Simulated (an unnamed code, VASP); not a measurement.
# Cross-check of HfTe2 between VASP and the unnamed code

Aim: how closely do two programs agree when they are given the same cell, functional and k mesh? The cell is taken from a series of runs on this material, whose earlier steps may have relaxed, scaled, displaced or heated it; both programs get it as it stands.

Calculated with the unnamed code; plane waves, with VASP 6.6.1 beside it; PBEsol.

## (1) The structure

The cell holds 3 atoms: 1 Hf and 2 Te. Its edges and angles: a = 3.919 Å, b = 3.890 Å, c = 30.424 Å, α = 90.0°, β = 90.0°, γ = 120.2°. Vacuum lies along c.

## (2) the unnamed code: zone-centre phonons, PBEsol

The unnamed code runs on its PAW soft_1 files.

Second derivatives magnify differences that forces hide, and they need a tight electronic threshold.

File input.yaml:

```yaml
crystal:
  lattice:
    - [3.9190872172, 0.0, 0.0]
    - [-1.9595436086, 3.3604248414, 0.0]
    - [0.0, 0.0, 30.424]
  atoms:
    - { symbol: Hf, position: [0.0, 0.0, 0.328687878] }
    - { symbol: Te, position: [0.3342977905, 0.6685955809, 0.3869396943] }
    - { symbol: Te, position: [0.6657022095, 0.3314044191, 0.2704360617] }
  periodic: [true, true, false]
kpoints:
  mp_grid: { grid: [12, 12, 1] }
hamiltonian:
  xc: pbesol
  pseudopotentials: { kind: paw, paw: { folder: soft_1 }, xc_functional: pbe }
scf:
  occupations: { method: methfessel_paxton, width: 0.2 }
output:
  eigenvalues: true
phonons:
  method: dfpt
```

Run with:

```sh
> dft run input.yaml --threads 4 --pin off --max-ram 16384MiB --backend cpu --events-out ev --progress --plain --runs-dir out
```

Numbers of over 12 decimals in the logs are rounded to 6 here.

Output:

```text
Warning: crystal.symmetry: narrowed to the stabiliser of the run's FFT grids — unitary ops 4 → 2. A phonons.method: dfpt run fills in the rows of the dynamical matrix that it does not solve by its symmetry operations, which is exact only for operations that map its FFT grids onto themselves: filled in by any other, the frequencies could depend on the order in which like atoms are typed, or, by more than the grids' own error, on where the crystal sits among the grids' points. Excluded: 2 operations. The run can therefore solve more perturbations, solve them on more k-points, or both, and cost more. [rest of the remark cut]
Engine: dft, aarch64-unknown-linux-gnu
Pseudopotentials: kind: paw
Pseudopotential: Hf, paw, valence charge 26, recommended cutoff 420 eV (normal), soft_1/Hf.paw
Pseudopotential: Te, paw, valence charge 16, recommended cutoff 420 eV (normal), soft_1/Te.paw
Functional definition: PBEsol
  exchange = pbesol_x
  correlation = pbesol_c
Crystal: 3 atoms, lattice volume = 400.678 Å³
Basis set: ecut = 420 eV, 7929 PW (Γ), exchange–correlation on 54×54×432 points (8 copies of the dense FFT grid, shifted against one another)
Bands: 35, of which v1, the nominal top of the filled ones, is band 29 counted from 1 (28 counted from 0)
Symmetry: 4 space group operations
k-points: 43 of 144 (irreducible under 2 space group operations, time reversal used)
Non-local potential: Hf, projectors of the file, l = 0: 3, l = 1: 2, l = 2: 2, l = 3: 3
Non-local potential: Te, projectors of the file, l = 0: 2, l = 1: 2, l = 2: 2, l = 3: 1
PAW form: soft (Blöchl's): semilocal exchange-correlation on the pseudo side does not see the compensation charge
PAW frozen core: Hf, regenerated for the run's functional, and the local potential with it (the file was generated under x = pbe(κ = 0.804, μ = 0.219515), c = pbe(β = 0.066725))
PAW frozen core: Te, regenerated for the run's functional, and the local potential with it (the file was generated under x = pbe(κ = 0.804, μ = 0.219515), c = pbe(β = 0.066725))
PAW one-centre angular grid: Hf, 590 points (default); XC on 64 Gauss nodes
PAW one-centre angular grid: Te, 590 points (default); XC on 64 Gauss nodes
Initial density: superposition of atomic densities (neutral atoms: chi_scale 0, normalization atom)
Initial wavefunctions: pseudopotential atomic-orbital guess
Functional: x = pbesol(κ = 0.804, μ = 0.123457), c = pbesol(β = 0.046)
iter 1 solved again at ethr=1.75e-3 eV; its pass at ethr=3.10e-3 eV (dr2=1.02e0 eV) is discarded
SCF iter   1: F=—  HF=-29404.600239 eV  |F-HF|=—  |Δ(HF+E_count)|=         —  Δρ=1.33e-2  dr2=1.03e0  ethr=1.75e-3  ⟨swp⟩=1.3  Hψ=11152  notcnv=0
preconditioner: auto → LDOS  [metal: Δε(μ)=0.016 eV  Ē_g=11.157 eV  σ=0.200 eV  W_gap=0.07  n_scr=60 (ndim 8)  ℏωp=10.2 eV  f_vac=0.749  D(μ)=0.83/eV (n_scr^D=4)  β→1.0]
SCF iter   2: F=—  HF=-29404.547800 eV  |F-HF|=—  |Δ(HF+E_count)|=   5.24e-2  S|Δr|=    0.00e0  Δρ=8.64e-3  dr2=7.85e-1  ethr=1.75e-3  ⟨swp⟩=4.3  Hψ=4635  notcnv=0  defer=19
SCF iter   3: F=—  HF=-29404.343760 eV  |F-HF|=—  |Δ(HF+E_count)|=   2.04e-1  S|Δr|=    0.00e0  Δρ=2.84e-3  dr2=1.04e-1  ethr=1.35e-3  ⟨swp⟩=3.6  Hψ=3718  notcnv=0  defer=35
SCF iter   4: F=—  HF=-29404.315483 eV  |F-HF|=—  |Δ(HF+E_count)|=   2.83e-2  S|Δr|=    0.00e0  Δρ=1.02e-3  dr2=5.25e-3  ethr=1.79e-4  ⟨swp⟩=3.3  Hψ=2993  notcnv=0  defer=33
SCF iter   5: F=—  HF=-29404.315314 eV  |F-HF|=—  |Δ(HF+E_count)|=   1.69e-4  S|Δr|=    0.00e0  Δρ=2.53e-4  dr2=2.47e-4  ethr=9.05e-6  ⟨swp⟩=2.9  Hψ=2875  notcnv=0  defer=33
SCF iter   6: F=—  HF=-29404.315267 eV  |F-HF|=—  |Δ(HF+E_count)|=   4.70e-5  S|Δr|=    0.00e0  Δρ=1.21e-4  dr2=4.78e-5  ethr=4.25e-7  ⟨swp⟩=3.2  Hψ=3400  notcnv=0  defer=33
SCF iter   7: F=—  HF=-29404.315267 eV  |F-HF|=—  |Δ(HF+E_count)|=   9.50e-7  S|Δr|=    0.00e0  Δρ=4.58e-5  dr2=4.33e-6  ethr=8.24e-8  ⟨swp⟩=3.0  Hψ=3147  notcnv=0  defer=33
SCF iter   8: F=—  HF=-29404.315357 eV  |F-HF|=—  |Δ(HF+E_count)|=   8.93e-5  S|Δr|=    0.00e0  Δρ=5.84e-6  dr2=1.74e-7  ethr=7.47e-9  ⟨swp⟩=3.0  Hψ=3083  notcnv=0  defer=33
SCF iter   9: F=—  HF=-29404.315357 eV  |F-HF|=—  |Δ(HF+E_count)|=   2.90e-7  S|Δr|=    0.00e0  Δρ=1.13e-6  dr2=3.80e-9  ethr=3.00e-10  ⟨swp⟩=3.8  Hψ=3593  notcnv=0  defer=33
SCF iter  10: F=—  HF=-29404.315357 eV  |F-HF|=—  |Δ(HF+E_count)|=   4.73e-8  S|Δr|=    0.00e0  Δρ=4.09e-7  dr2=6.31e-10  ethr=6.55e-12  ⟨swp⟩=3.0  Hψ=3117  notcnv=0  defer=33
SCF iter  11: F=—  HF=-29404.315357 eV  |F-HF|=—  |Δ(HF+E_count)|=   2.88e-9  S|Δr|=    0.00e0  Δρ=1.15e-7  dr2=4.02e-11  ethr=1.09e-12  ⟨swp⟩=2.9  Hψ=2926  notcnv=0  defer=33
SCF iter  12: F=-29404.315357 eV  HF=-29404.315357 eV  |F-HF|=1.86e-10  |Δ(HF+E_count)|=  8.80e-10  S|Δr|=    0.00e0  Δρ=2.35e-8  dr2=1.66e-12  ethr=1.00e-12  ⟨swp⟩=22.3  Hψ=12118  notcnv=0
SCF 1 converged in 12 iterations: F = -29404.315357 eV  dr2 = 1.66e-12
  greatest PAW one-centre occupation: 0.998 electrons in one spin orbital (limit 2), on the Hf atom at site 0 (counted from 0), in its partial waves of l = 3
DFPT response loops at Γ: preconditioner auto → none (partly filled bands, converged f_vac=0.757); β = 0.50; Broyden in place of MSR1
SCF converged after 12 iterations
Stability not checked: this state was not tested for a lower state beside it, because cold or Methfessel-Paxton smearing, or corrected tetrahedra, fill the levels in a way that the test cannot read (fill_not_monotonic; see scf.lower_state_search)
Free energy (F): -29404.315357 eV
Harris-Foulkes:  -29404.315357 eV  (|F-HF|=1.86e-10)
Internal energy: -29404.312603 eV  (E = F + TS)
E sigma→0 (E₀):  -29404.314669 eV
Entropy (-TS):   -0.002754 eV (-0.918 meV/atom)
Fermi energy:    -4.771608 eV
--- Per-component energies (eV) ---
  E_band       = -1569.133260
  E_kinetic    = 751.805021
  E_local      = -148905.379687  (includes V_loc(G=0)·N_el)
  E_nonlocal   = 204.801283
  E_hartree    = 73847.125392
  E_xc         = -506.200836
  E_vxc        = -456.624579  (∫ρ·V_xc dr)
  E_paw        = -16765.717782  (= ΣΔE_a)
  E_vpaw       = -857.986217  (= ΣTr[D̂ρ^β])
  E_aug_tail   = 0.000272  (compensation charges beyond the density's cutoff)
  E_ewald      = 61967.253055
  E_core_change = 2.000679  (= ΣΔE_core)
  E_smearing   = -0.002754  (= −TS)
  E_closure    = 0.000000  (closes the sum)
  Σ components = -29404.315357   (vs F -29404.315357, Δ=0.00e0)
--- Band table (eV; the first three rows and the last of 43) ---
  k-point 0: bands = [... 25 lower, -6.7265, -6.2690, -4.3037, -4.2338, -3.8393, -3.8107, -3.7677, -0.8385 (-0.8391°), ... 2 higher]
  k-point 1: bands = [... 25 lower, -6.7724, -5.9930, -5.0926, -4.7381, -3.8516, -3.4101, -3.3513, -0.9928 (-0.9928°), ... 2 higher]
  k-point 2: bands = [... 25 lower, -6.7302, -6.3358, -5.7853, -5.2521, -4.0638, -2.9957, -2.9276, -1.4518 (-1.4518°), ... 2 higher]
  k-point 42: bands = [... 25 lower, -7.6653, -7.3672, -7.2245, -6.5630, -3.2955, -3.0516, -2.2034, -1.5036, ... 2 higher]
  ° read free of the cell's end (the report's vacuum.weakly_bound_levels)
--- Phonons (Γ-DFPT): 9 representative perturbations + reference, on 43 of 144 k-points (Σ response iterations 41) ---
  ASR residual: 2.537e-4 → 0.000e0 eV/Å²; symmetrization residual: 2.993e-5 eV/Å²
  The last average, over the group as it would stand without the narrowing to the FFT grids, took up to 6.613e-5 eV/Å² of the zone centre's force constants
  ASR residual per site (eV/Å²): 1.67e-4 2.54e-4 2.61e-5
  Γ frequencies (cm⁻¹): 0.00 0.00 0.00 100.00 101.10 101.21 101.38 141.02 180.75
  non-analytic LO–TO correction: not included (Born effective charges unavailable; polar crystals: no LO–TO splitting at Γ)
```

Run time: 3.5 min. Hardware: 4 threads of Arm Neoverse V1, shared host; peak memory 2.1 GiB.

In the SCF lines HF is the Harris–Foulkes energy and dr2 the Hartree energy of the density residual, in eV; the loop may stop once dr2 is under the threshold and the program's other checks hold. Hψ counts applications of the Hamiltonian.

(Continued in part 2 of 2.)

[Lines on the potential files, build, host, timing and source positions are cut from VASP's logs without a mark.]

[Logs are printed without paths, hosts, clocks, repeated set-up lines and the standing remarks that a program may print on its own settings, such as how far it seeks lower states.]

[Hosts, paths, dates, database ids (printed as entryN), source tags and the programs' standing remarks are cut or masked in the printed files.]

[VASP runs that did not converge can be left out without a line of their own.]
